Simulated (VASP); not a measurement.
```yaml
crystal:
  lattice:
    - [0.00000, 3.29490, 3.29490]
    - [3.29490, 0.00000, 3.29490]
    - [3.29490, 3.29490, 0.00000]
  atoms:
    - { symbol: Sn, position: [0.00000, 0.00000, 0.00000] }
    - { symbol: Sn, position: [0.25000, 0.25000, 0.25000] }
```

The numbers are results of optB86b-vdW, VASP's PBE PAW potentials (set 64) (plane waves; VASP), not measurements. Settings: 520 eV cut-off, Gaussian smearing of 0.050 eV, potentials Sn_d, no spin–orbit coupling (which would split the threefold level at Γ near the Fermi level).

### Question
Give the energies of bands 12 to 17 at the high-symmetry points, in eV from the Fermi level.

### Answer

```csv
band,Γ,X,U,L,W
12,-1.05,-7.39,-6.92,-6.15,-7.34
13,0.10,-2.31,-3.16,-1.04,-2.85
14,0.10,-2.31,-1.97,-1.04,-2.85
15,0.10,0.85,1.10,-0.14,3.25
16,2.13,0.85,3.27,3.20,3.25
17,2.13,7.38,5.53,3.20,4.02
```

It has no gap at this level: it comes out as a metal or semimetal.

The compound is Sn in the diamond structure, grey tin, stable below 13 °C. It was relaxed first.
